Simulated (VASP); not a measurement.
Method: AM05 GGA, VASP's PBE PAW potentials (set 64) (plane waves; VASP).

A VASP calculation is set up with these files.

**INCAR**
```
SYSTEM = MoSi2
PREC = Accurate; ENCUT = 520; LREAL = .FALSE.
LASPH = .TRUE.; ICHARG = 11
EDIFF = 1E-7; NELM = 100; ALGO = Normal
LMAXMIX = 4
ISMEAR = 0; SIGMA = 0.05
GGA = AM
LWAVE = .FALSE.; LCHARG = .FALSE.; LORBIT = 11
```

### KPOINTS
```
k-points along high-symmetry lines
10
Line-mode
Reciprocal
  0.000000   0.000000   0.000000 ! GAMMA
  0.000000   0.000000   0.500000 ! X

  0.000000   0.000000   0.500000 ! X
  0.250000   0.250000   0.250000 ! P

  0.250000   0.250000   0.250000 ! P
  0.000000   0.500000  -0.000000 ! N

  0.000000   0.500000  -0.000000 ! N
  0.000000   0.000000   0.000000 ! GAMMA

  0.000000   0.000000   0.000000 ! GAMMA
  0.500000   0.500000  -0.500000 ! M

  0.500000   0.500000  -0.500000 ! M
  0.291803   0.708197  -0.291803 ! S

 -0.291803   0.291803   0.291803 ! S_0
  0.000000   0.000000   0.000000 ! GAMMA

  0.000000   0.000000   0.500000 ! X
 -0.083607   0.083607   0.500000 ! R

  0.500000   0.500000  -0.083607 ! G
  0.500000   0.500000  -0.500000 ! M
```

POSCAR:
```
MoSi2
1
   -1.5909993022     1.5909993022     3.9087907446
    1.5909993022    -1.5909993022     3.9087907446
    1.5909993022     1.5909993022    -3.9087907446
Si Mo
2 1
Direct
  0.6651389130   0.6651389130   0.0000000000
  0.3348610870   0.3348610870   0.0000000000
  0.0000000000   0.0000000000   0.0000000000
```

POTCAR, in this order: Si Mo_sv (PBE.64 set). Program: vasp_std. Read from the step before: CHGCAR.

The resulting files:

File OSZICAR:
```
       N       E                     dE             d eps       ncg     rms          rms(c)
DAV:   1     0.124799425186E+03    0.12480E+03   -0.11710E+04  2708   0.140E+03
DAV:   2    -0.207884135023E+02   -0.14559E+03   -0.14350E+03  3323   0.338E+02
DAV:   3    -0.237138012474E+02   -0.29254E+01   -0.28905E+01  3561   0.437E+01
DAV:   4    -0.237298882037E+02   -0.16087E-01   -0.16082E-01  3120   0.368E+00
DAV:   5    -0.237300352992E+02   -0.14710E-03   -0.14708E-03  3596   0.322E-01
DAV:   6    -0.237300379409E+02   -0.26417E-05   -0.26400E-05  3197   0.389E-02
DAV:   7    -0.237300380125E+02   -0.71625E-07   -0.71799E-07  3568   0.515E-03
   1 F= -.23730038E+02 E0= -.23729652E+02  d E =-.771672E-03
```

OUTCAR:
```
 val. band max:       12.5786764377   @ k =   0.5000   0.5000  -0.2687

 cond. band min:      12.5902344577   @ k =  -0.0324   0.0324   0.0324



 k-point     1 :       0.0000    0.0000    0.0000
  band No.  band energies     occupation
      1     -48.1366      2.00000
      2     -22.3601      2.00000
      3     -22.2666      2.00000
      4     -22.2666      2.00000
      5      -1.1229      2.00000
      6       5.9070      2.00000
      7       9.0373      2.00000
      8       9.2447      2.00000
      9       9.7808      2.00000
     10       9.7808      2.00000
     11      12.8385      0.00000
     12      15.4451      0.00000
     13      15.7369      0.00000
     14      16.0348      0.00000
     15      16.0348      0.00000

 k-point     2 :       0.0000    0.0000    0.0556
  band No.  band energies     occupation
      1     -48.1354      2.00000
      2     -22.3584      2.00000
      3     -22.2749      2.00000
      4     -22.2737      2.00000
      5      -1.0252      2.00000
      6       5.9955      2.00000
      7       8.6386      2.00000
      8       9.2741      2.00000
      9       9.5183      2.00000
     10      10.2118      2.00000
     11      12.4582      1.99942
     12      15.4023      0.00000
     13      15.6728      0.00000
     14      15.8946      0.00000
     15      16.0831      0.00000

 k-point     3 :       0.0000    0.0000    0.1111
  band No.  band energies     occupation
      1     -48.1319      2.00000
      2     -22.3536      2.00000
      3     -22.2986      2.00000
      4     -22.2941      2.00000
      5      -0.7366      2.00000
      6       6.2431      2.00000
      7       8.0980      2.00000
      8       8.8907      2.00000
      9       9.3651      2.00000
     10      10.7831      2.00000
     11      11.5533      2.00000
     12      14.9363      0.00000
     13      15.8256      0.00000
     14      16.0404      0.00000
     15      16.1978      0.00000

...
```

The density is held fixed in this step, so its total energy and stress have no physical meaning. The band maximum and minimum printed above don't bound a real gap: band 11 is empty at Γ and filled further along the path, so it crosses the Fermi level and the compound is a metal here.

The compound is MoSi2 in the MoSi2 type structure. It was relaxed first.
